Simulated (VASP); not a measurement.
Write the native input for VASP 6.6.1 that does the following.

```yaml
Task: band structure
Functional: PBEsol
Potentials_or_basis: VASP PAW PBE potentials, release 64 (Pb_d, Te, Se)
Cutoff: 520 eV
k_mesh: 9 × 9 × 9
Occupations: gaussian, width 0.02 eV
Spin: no spin polarisation
Further_INCAR_settings: ALGO = Normal; EDIFF = 1e-06
```

The structure of TePb2Se lies in POSCAR:

```
TePb2Se
1.0
    0.0000000000     -3.1808601700     -3.1808601700
   -3.1808601700      0.0000000000     -3.1808601700
    3.1808601700      3.1808601700     -6.3617203500
Pb Te Se
2 1 1
Direct
    0.5000000000      0.5000000000      0.5000000000
    0.0000000000      0.0000000000      0.0000000000
    0.7500000000      0.7500000000      0.7500000000
    0.2500000000      0.2500000000      0.2500000000
```

The cell comes from a database or a generator and needn't be the stable form of this composition.

These files were run (other wordings do the same):

INCAR

```
PREC = Accurate
ENCUT = 520
EDIFF = 1E-6
ISMEAR = 0
SIGMA = 0.02
LREAL = False
LASPH = True
NELM = 60
ALGO = Normal
ISIF = 2
LWAVE = False
LCHARG = False
GGA = PS
```

KPOINTS

```
Automatic mesh
0
Gamma
  9 9 9
```

KPOINTS_OPT

```
path GLB1,BZGX,QFP1Z,LP
20
line-mode
reciprocal
 0.0000000000  0.0000000000  0.0000000000  G
 0.0000000000 -0.5000000000  0.0000000000  L

 0.0000000000 -0.5000000000  0.0000000000  L
 0.3749999999 -0.3125000000  0.1875000000  B1

 0.3125000000 -0.3125000000  0.5000000000  B
 0.0000000000  0.0000000000  0.5000000000  Z

 0.0000000000  0.0000000000  0.5000000000  Z
 0.0000000000  0.0000000000  0.0000000000  G

 0.0000000000  0.0000000000  0.0000000000  G
 0.3437500000 -0.3437500000  0.0000000000  X

 0.3437500000 -0.3125000000  0.3437500000  Q
 0.5000000000  0.0000000000  0.5000000000  F

 0.5000000000  0.0000000000  0.5000000000  F
 0.4687500001  0.0000000000  0.6562500000  P1

 0.4687500001  0.0000000000  0.6562500000  P1
 0.0000000000  0.0000000000  0.5000000000  Z

 0.0000000000 -0.5000000000  0.0000000000  L
 0.0000000000 -0.4687500001  0.3437500000  P
```

Potentials or basis: VASP PAW PBE potentials, release 64 (Pb_d, Te, Se).

The run is started by

```sh
$ cat potpaw_PBE.64/Pb_d/POTCAR potpaw_PBE.64/Te/POTCAR potpaw_PBE.64/Se/POTCAR > POTCAR
$ mpirun -np 1 vasp_std > vasp.out
```

Results of the run:

| Property | Result |
| --- | --- |
| Pressure | -1.6 GPa |
| Largest force | 0.743 eV/Å |
| Band gap on the k mesh | 0.52 eV, direct |
| Band gap along the path | 0.51 eV, indirect (least direct gap 0.52 eV) |

Caveat: the PAW data sets were made with another functional, which shifts forces and pressure a little; spin-orbit coupling is left out, which as a rule narrows the gap of such compounds by several tenths of an eV.

Wall time 5.7 min on 1 thread of Intel(R) Xeon(R) Platinum 8488C (Sapphire Rapids), with other jobs on the host, peak memory 0.56 GiB.
